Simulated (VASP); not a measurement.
# TiSi40H16Cl4 in VASP: single point with PBEsol

Aim: the single point of TiSi40H16Cl4 with PBEsol.

Program: VASP 6.6.1. These are calculated values, not measurements. Logs are shortened: lines on timing, memory, paths and dates and some standing lists are left out, and cuts for length are marked.

## Step 1: The cell of the first run

The cell holds a slab with vacuum, 61 atoms: a = 7.679 Å, b = 15.358 Å, c = 20.256 Å, α = 90.00°, β = 90.00°, γ = 90.00°.

## Step 2: Single point, PBEsol

Input file INCAR:

```
  PREC = Accurate
  ENCUT = 400
  EDIFF = 1E-6
  ISMEAR = -1
  SIGMA = 0.05
  LREAL = Auto
  LASPH = True
  NELM = 120
  ALGO = Normal
  ISIF = 2
  LWAVE = False
  LCHARG = True
  GGA = PS
  LELF = True
  LVHAR = True
  NBANDS = 144
  GGA_COMPAT = False
  NELMDL = -8
```

Input file KPOINTS:

```
Automatic mesh
0
Gamma
  2 1 1
```

Input file POSCAR:

```
TiSi40H16Cl4
1.0
    7.6791800000      0.0000000000      0.0000000000
    0.0000000000     15.3583590000      0.0000000000
    0.0000000000      0.0000000000     20.2555000000
H Si Ti Cl
16 40 1 4
Direct
    0.4093920184      0.0000000000      0.0493693071
    0.0906079816      0.0000000000      0.0493693071
    0.9093920184      0.0000000000      0.0493693071
    0.5906079816      0.0000000000      0.0493693071
    0.4093920184      0.2500000163      0.0493693071
    0.0906079816      0.2500000163      0.0493693071
    0.9093920184      0.2500000163      0.0493693071
    0.5906079816      0.2500000163      0.0493693071
    0.4093920184      0.5000000326      0.0493693071
    0.0906079816      0.5000000326      0.0493693071
    0.9093920184      0.5000000326      0.0493693071
    0.5906079816      0.5000000326      0.0493693071
    0.4093920184      0.7499999837      0.0493693071
    0.0906079816      0.7499999837      0.0493693071
    0.9093920184      0.7499999837      0.0493693071
    0.5906079816      0.7499999837      0.0493693071
    0.2500000000      0.0000000000      0.0920984424
    0.7500000000      0.0000000000      0.0920984424
    0.2500000000      0.2500000163      0.0920984424
    0.7500000000      0.2500000163      0.0920984424
    0.2500000000      0.5000000326      0.0920984424
    0.7500000000      0.5000000326      0.0920984424
    0.2500000000      0.7499999837      0.0920984424
    0.7500000000      0.7499999837      0.0920984424
    0.2500282582      0.1252586946      0.1557112883
    0.7500037764      0.1252344082      0.1556844808
    0.2500655018      0.3743870683      0.1601674113
    0.7500016929      0.3750838224      0.1609119498
    0.2496929360      0.6248944305      0.1555986275
    0.7497356489      0.6250421025      0.1555628842
    0.2500343787      0.8747642245      0.1612201131
    0.7500032556      0.8749736870      0.1610644516
   -0.0000442756      0.1216591564      0.2200049863
    0.5000790449      0.1216621515      0.2200256227
    0.0013532695      0.3753155529      0.2290228333
    0.4987580705      0.3753229105      0.2290354718
   -0.0005746707      0.6250946472      0.2205786576
    0.4999524689      0.6251147014      0.2205266224
   -0.0003230814      0.8761272607      0.2300103182
    0.5003788165      0.8761107876      0.2300252771
    0.0003678778      0.0050754120      0.2942002913
    0.4997028329      0.0050625200      0.2942081904
    0.0008748330      0.2457387537      0.2924946805
    0.4992113741      0.2457526224      0.2925215374
    0.0155486654      0.5040104219      0.2933400311
    0.4851304436      0.5040858206      0.2932501296
    0.0013173282      0.7448318535      0.2915802128
    0.4987731763      0.7448066555      0.2916012441
    0.2500306022      0.0313543914      0.3598560391
    0.7500321649      0.0325638957      0.3590243638
    0.2500407596      0.1719444766      0.3228316260
    0.7500475311      0.1733077082      0.3225648342
    0.2503570694      0.5458010195      0.3621822715
    0.7503583716      0.5563963572      0.3281847893
    0.2500481822      0.7034041202      0.3510565525
    0.7500948018      0.7074841134      0.3524236380
    0.7500713618      0.6397579325      0.4651774580
    1.2497680742      0.7627851387      0.4435110464
    0.9920018804      0.5638536643      0.4756511071
    0.7500817796      0.7519354118      0.5305117622
    0.5079472027      0.5639514612      0.4755025055
```

Potentials or basis: VASP PAW PBE potentials, release 64 (H, Si, Ti_sv, Cl).

Command:

```
cat potpaw_PBE.64/H/POTCAR potpaw_PBE.64/Si/POTCAR potpaw_PBE.64/Ti_sv/POTCAR potpaw_PBE.64/Cl/POTCAR > POTCAR
mpirun -np 1 vasp_std > vasp.out
```

OUTCAR:

```text
PREC = Accurate
   ENCUT = 400
   EDIFF = 1E-6
   ISMEAR = -1
   LREAL = Auto
   LASPH = True
   NELM = 120
   ISIF = 2
   GGA = PS
   NELMDL = -8

 ion  position               nearest neighbor table
   1  0.409  0.000  0.049-  17 1.50
   2  0.091  0.000  0.049-  17 1.50
   3  0.909  0.000  0.049-  18 1.50
   4  0.591  0.000  0.049-  18 1.50
   5  0.409  0.250  0.049-  19 1.50
   6  0.091  0.250  0.049-  19 1.50
[... 8 lines left out ...]
  15  0.909  0.750  0.049-  24 1.50
  16  0.591  0.750  0.049-  24 1.50
  17  0.250  0.000  0.092-   1 1.50   2 1.50  25 2.32  31 2.38
  18  0.750  0.000  0.092-   3 1.50   4 1.50  26 2.31  32 2.37
  19  0.250  0.250  0.092-   5 1.50   6 1.50  25 2.31  27 2.36
  20  0.750  0.250  0.092-   7 1.50   8 1.50  26 2.31  28 2.37
  21  0.250  0.500  0.092-   9 1.50  10 1.50  29 2.31  27 2.37
  22  0.750  0.500  0.092-  11 1.50  12 1.50  30 2.31  28 2.37
[... 8 lines left out ...]
  31  0.250  0.875  0.161-  23 2.37  39 2.37  40 2.37  17 2.38
  32  0.750  0.875  0.161-  40 2.37  39 2.37  24 2.37  18 2.37
  33  1.000  0.122  0.220-  26 2.32  25 2.32  41 2.34  43 2.41  51 2.94  52 2.94
  34  0.500  0.122  0.220-  26 2.32  25 2.32  42 2.34  44 2.41  51 2.94  52 2.94
  35  0.001  0.375  0.229-  27 2.36  43 2.37  45 2.37  28 2.37
  36  0.499  0.375  0.229-  27 2.37  46 2.37  44 2.37  28 2.37
  37  0.999  0.625  0.221-  30 2.33  29 2.33  47 2.33  45 2.38  54 3.09
  38  0.500  0.625  0.221-  30 2.33  29 2.33  48 2.33  46 2.37  54 3.09
  39  1.000  0.876  0.230-  41 2.37  47 2.37  32 2.37  31 2.37
  40  0.500  0.876  0.230-  42 2.37  48 2.37  32 2.37  31 2.37
  41  0.000  0.005  0.294-  33 2.34  50 2.37  49 2.37  39 2.37
  42  0.500  0.005  0.294-  34 2.34  50 2.37  49 2.37  40 2.37
  43  0.001  0.246  0.292-  52 2.31  51 2.31  35 2.37  33 2.41
  44  0.499  0.246  0.293-  52 2.31  51 2.31  36 2.37  34 2.41
  45  0.016  0.504  0.293-  54 2.30  53 2.37  35 2.37  37 2.38
  46  0.485  0.504  0.293-  54 2.30  53 2.37  36 2.37  38 2.37
  47  0.001  0.745  0.292-  37 2.33  55 2.35  56 2.36  39 2.37
  48  0.499  0.745  0.292-  38 2.33  55 2.35  56 2.36  40 2.37
  49  0.250  0.031  0.360-  51 2.29  41 2.37  42 2.37
  50  0.750  0.033  0.359-  52 2.28  42 2.37  41 2.37
  51  0.250  0.172  0.323-  49 2.29  44 2.31  43 2.31  34 2.94  33 2.94
  52  0.750  0.173  0.323-  50 2.28  43 2.31  44 2.31  34 2.94  33 2.94
  53  0.250  0.546  0.362-  45 2.37  46 2.37  55 2.43
  54  0.750  0.556  0.328-  45 2.30  46 2.30  56 2.37  37 3.09  38 3.09
  55  0.250  0.703  0.351-  58 2.08  48 2.35  47 2.35  53 2.43
  56  0.750  0.707  0.352-  47 2.36  48 2.36  54 2.37  57 2.51
  57  0.750  0.640  0.465-  60 2.17  59 2.20  61 2.20  56 2.51
  58  0.250  0.763  0.444-  55 2.08
  59  0.992  0.564  0.476-  57 2.20
  60  0.750  0.752  0.531-  57 2.17
  61  0.508  0.564  0.476-  57 2.20

  LATTYP: Found a simple orthorhombic cell.
 ALAT       =     7.6791800000
 B/A-ratio  =     1.9999998698
 C/A-ratio  =     2.6377165270

  Lattice vectors:

 A1 = (   7.6791800000,   0.0000000000,   0.0000000000)
 A2 = (   0.0000000000,  15.3583590000,   0.0000000000)
 A3 = (   0.0000000000,   0.0000000000,  20.2555000000)

Analysis of symmetry for initial positions (statically):
=====================================================================
 Subroutine PRICEL returns:
 Original cell was already a primitive cell.

 Routine SETGRP: Setting up the symmetry group for a
 simple orthorhombic supercell.

 Subroutine GETGRP returns: Found  1 space group operations
 (whereof  1 operations were pure point group operations)
 out of a pool of  8 trial point group operations.

The static configuration has the point symmetry C_1 .

Analysis of symmetry for dynamics (positions and initial velocities):
=====================================================================
 Subroutine PRICEL returns:
 Original cell was already a primitive cell.

 Routine SETGRP: Setting up the symmetry group for a
 simple orthorhombic supercell.

 Subroutine GETGRP returns: Found  1 space group operations
 (whereof  1 operations were pure point group operations)
 out of a pool of  8 trial point group operations.

The dynamic configuration has the point symmetry C_1 .

[... 156 lines left out ...]
     0.065111119  0.000000000  0.000000000     0.500000000  0.000000000  0.000000000
     0.000000000  0.065111123  0.000000000     0.000000000  1.000000000  0.000000000
     0.000000000  0.000000000  0.049369307     0.000000000  0.000000000  1.000000000

  Length of vectors
     0.065111119  0.065111123  0.049369307

  Shift w.r.t. Gamma in fractional coordinates (k-lattice)
     0.000000000  0.000000000  0.000000000

 Subroutine IBZKPT returns following result:
 ===========================================

 Found      2 irreducible k-points:

 Following reciprocal coordinates:
            Coordinates               Weight
  0.000000  0.000000  0.000000      1.000000
  0.500000  0.000000  0.000000      1.000000
   k-points           NKPTS =      2   k-points in BZ     NKDIM =      2   number of bands    NBANDS=    144
   number of dos      NEDOS =    301   number of ions     NIONS =     61
   total plane-waves  NPLWV = 700000
   dimension x,y,z NGX =    50 NGY =  100 NGZ =  140
   dimension x,y,z NGXF=   100 NGYF=  200 NGZF=  280
   ions per type =              16  40   1   4
   NGX,Y,Z   is equivalent  to a cutoff of  10.82, 10.82, 11.49 a.u.
   NGXF,Y,Z  is equivalent  to a cutoff of  21.65, 21.65, 22.98 a.u.
 SYSTEM =  unknown system
   PREC   = accura    normal or accurate (medium, high low for compatibility)
   ISTART =      0    job   : 0-new  1-cont  2-samecut
   ICHARG =      2    charge: 1-file 2-atom 10-const
   ISPIN  =      1    spin polarized calculation?
   LNONCOLLINEAR =      F non collinear calculations
   LSORBIT =      F    spin-orbit coupling
   LASPH  =      T    aspherical Exc in radial PAW
   ENCUT  =  400.0 eV  29.40 Ry    5.42 a.u.  12.52 25.05 33.03*2*pi/ulx,y,z
   NELM   =    120;   NELMIN=  2; NELMDL= -8     # of ELM steps
   EDIFF  = 0.1E-05   stopping-criterion for ELM
   LREAL  =      T    real-space projection
   EDIFFG = 0.1E-04   stopping-criterion for IOM
   NSW    =      0    number of steps for IOM
   IBRION =     -1    ionic relax: 0-MD 1-quasi-New 2-CG
   NFREE  =      0    steps in history (QN), initial steepest desc. (CG)
   ISIF   =      2    stress and relaxation
   ISYM   =      2    0-nonsym 1-usesym 2-fastsym
   POTIM  = 0.5000    time-step for ionic-motion
   TEBEG  =    0.0;   TEEND  =   0.0 temperature during run
   PSTRESS=    0.0 pullay stress
   NELECT =     216.0000    total number of electrons
   NUPDOWN=      -1.0000    fix difference up-down
   EMIN   =  10.00;   EMAX   =-10.00  energy-range for DOS
   EFERMI =   0.00;   METHOD = LEGACY
   ISMEAR =    -1;   SIGMA  =   0.05  broadening in eV -4-tet -1-fermi 0-gaus
   EFERMI_NEDOS =   21; number of points for ismear=-14 and -15
   IALGO  =     38    algorithm
   IMIX   =      4    mixing-type and parameters
     AMIX     =   0.40;   BMIX     =  1.00
     AMIX_MAG =   1.60;   BMIX_MAG =  1.00
  volume/ion in A,a.u.               =      39.16       264.28
  Fermi-wavevector in a.u.,A,eV,Ry     =   0.734782  1.388537  7.345849  0.539905
  Thomas-Fermi vector in A             =   1.827819
   LORBIT       =      0    0 simple, 1 ext, 2 COOP (PROOUT), +10 PAW based schemes
   GGA     = PS    functional components
   LHFCALC =     F    Hartree Fock is set to
   AEXX    =    0.0000 exact exchange contribution
   IVDW    =     0    specifies the selected vdW correction
   LEPSILON=     F    determine dielectric tensor
   LRPA    =     F    only Hartree local field effects (RPA)
 non-spin polarized calculation
  energy-cutoff  :      400.00
  volume of cell :     2388.93
 maximum number of plane-waves:     43361
   NGX = 25   NGY = 51   NGZ = 67

 number of electron     215.9999982 magnetization

 Free energy of the ion-electron system (eV)
  ---------------------------------------------------
  ext. energy  EPLUGINS =         0.00000000
  ---------------------------------------------------
  free energy    TOTEN  =      -292.11493811 eV

  energy without entropy =     -292.10208985  energy(sigma->0) =     -292.10851398

 E-fermi :  -0.7057     XC(G=0):  -4.5497

 val. band max:       -0.8923588427   @ k =   0.5000   0.0000   0.0000
 cond. band min:      -0.5233698685   @ k =   0.5000   0.0000   0.0000
 fundamental gap:      0.3689889742
 Fermi energy:        -0.7057176241

 k-point     1 :       0.0000    0.0000    0.0000
  band No.  band energies     occupation
      1     -58.3895      2.00000
      2     -34.8989      2.00000
      3     -34.8778      2.00000
      4     -34.5813      2.00000
      5     -16.6072      2.00000
      6     -16.4639      2.00000
[... 112 lines left out ...]
    119       0.8267      0.00000
    120       0.9598      0.00000

 k-point     2 :       0.5000    0.0000    0.0000
  band No.  band energies     occupation
      1     -58.3895      2.00000
      2     -34.8989      2.00000
      3     -34.8778      2.00000
      4     -34.5813      2.00000
      5     -16.5712      2.00000
      6     -16.4797      2.00000
[... 112 lines left out ...]
    119       1.0084      0.00000
    120       1.1781      0.00000
 [bands above 120 left out]

------------------------ aborting loop because EDIFF is reached ----------------------------------------

  FORCE on cell =-STRESS in cart. coord.  units (eV):
  Direction    XX          YY          ZZ          XY          YZ          ZX
  --------------------------------------------------------------------------------------
  -------------------------------------------------------------------------------------
  Total       32.1405267     -2.7787323      0.1348702     -0.0037363      0.0513104     -0.0004089
  in kB       21.5556410     -1.8636084      0.0904532     -0.0025058      0.0344123     -0.0002743
  external PRESSURE =       6.5941619 kB  Pullay stress =       0.0000000 kB

 VOLUME and BASIS-vectors are now :
 -----------------------------------------------------------------------------
  energy-cutoff  :      400.00
  volume of cell :     2388.93
      direct lattice vectors                 reciprocal lattice vectors
     7.679180000  0.000000000  0.000000000     0.130222237  0.000000000  0.000000000
     0.000000000 15.358359000  0.000000000     0.000000000  0.065111123  0.000000000
     0.000000000  0.000000000 20.255500000     0.000000000  0.000000000  0.049369307

 POSITION                                       TOTAL-FORCE (eV/Angst)
 -----------------------------------------------------------------------------------
      3.14379      0.00000      1.00000        -0.459088     -0.078008     -0.059360
      0.69580      0.00000      1.00000         0.458971     -0.078019     -0.058920
      6.98338      0.00000      1.00000        -0.463461     -0.073695     -0.062155
      4.53539      0.00000      1.00000         0.463295     -0.073741     -0.062173
      3.14379      3.83959      1.00000        -0.492394      0.081444     -0.058315
      0.69580      3.83959      1.00000         0.492090      0.081888     -0.057614
[... 53 lines left out ...]
      5.76001     11.54849     10.74578        -0.000411      0.007387      0.000699
      3.90062      8.66137      9.63154        -0.003881     -0.000354      0.008343
 -----------------------------------------------------------------------------------
    total drift:                                0.001670     -0.003454      0.007555

  FREE ENERGIE OF THE ION-ELECTRON SYSTEM (eV)
  ---------------------------------------------------
  free  energy   TOTEN  =      -292.1149381109 eV

  energy  without entropy=     -292.1020898506  energy(sigma->0) =     -292.10851398
```

It took 26 min on 1 thread of Intel Xeon Platinum 8488C (Sapphire Rapids), shared host; peak memory 1.5 GiB.

Results:

| Item | Value |
| --- | --- |
| Free energy | -292.1149 eV |
| Largest force | 0.502 eV/Å |
| Band gap on the k mesh | 0.37 eV |

Forces in eV/Å, atoms in the order of the input:
```
H   -0.459 -0.078 -0.059
H    0.459 -0.078 -0.059
H   -0.463 -0.074 -0.062
H    0.463 -0.074 -0.062
H   -0.492  0.081 -0.058
H    0.492  0.082 -0.058
H   -0.484  0.100 -0.044
H    0.483  0.101 -0.044
H   -0.471 -0.098 -0.054
H    0.472 -0.101 -0.056
H   -0.470 -0.097 -0.047
H    0.471 -0.099 -0.049
H   -0.484  0.069 -0.057
H    0.485  0.072 -0.059
H   -0.483  0.072 -0.052
H    0.483  0.074 -0.053
Si   0.001 -0.249  0.136
Si   0.000 -0.239  0.114
Si   0.001  0.133  0.033
Si   0.001  0.198  0.136
Si  -0.001 -0.194  0.065
Si  -0.002 -0.154  0.114
Si  -0.003  0.265  0.092
Si  -0.001  0.274  0.099
Si   0.000  0.002  0.000
Si   0.000  0.002  0.000
Si  -0.002  0.001 -0.003
Si   0.003  0.002  0.001
Si   0.000 -0.001 -0.003
Si   0.001  0.000  0.000
Si   0.000  0.002 -0.001
Si   0.001  0.000  0.000
Si   0.000  0.001  0.002
Si   0.000  0.002  0.001
Si   0.001  0.000  0.001
Si  -0.002 -0.002  0.000
Si   0.004 -0.004  0.001
Si   0.002 -0.001  0.002
Si   0.000 -0.002  0.003
Si  -0.001 -0.002  0.004
Si  -0.002 -0.004 -0.002
Si   0.001 -0.003 -0.002
Si   0.000  0.013  0.005
Si   0.000  0.012  0.004
Si   0.000 -0.002  0.000
Si  -0.004 -0.005  0.006
Si  -0.005  0.006  0.003
Si   0.007  0.006  0.001
Si   0.000 -0.015  0.019
Si   0.001 -0.015  0.020
Si   0.000  0.005 -0.003
Si   0.000  0.005 -0.003
Si   0.000 -0.008  0.007
Si  -0.001  0.002  0.006
Si  -0.002  0.011  0.028
Si  -0.001  0.005 -0.004
Ti  -0.001 -0.002  0.002
Cl   0.001 -0.008 -0.021
Cl   0.007 -0.001  0.005
Cl   0.000  0.007  0.001
Cl  -0.004  0.000  0.008
```

Levels at points of the mesh, in eV from the valence-band top:
| k point | band 105 | band 106 | band 107 | band 108 | band 109 | band 110 | band 111 | band 112 |
| --- | --- | --- | --- | --- | --- | --- | --- | --- |
| (0.00, 0.00, 0.00) | -0.53 | -0.32 | -0.31 | -0.26 | 0.56 | 0.69 | 0.69 | 0.81 |
| (0.50, 0.00, 0.00) | -0.62 | -0.17 | -0.13 | 0.00 | 0.37 | 1.06 | 1.21 | 1.28 |

Caveat: there is no dipole correction, which matters where the two faces differ; the PAW data sets were made with another functional, which shifts forces and pressure a little.
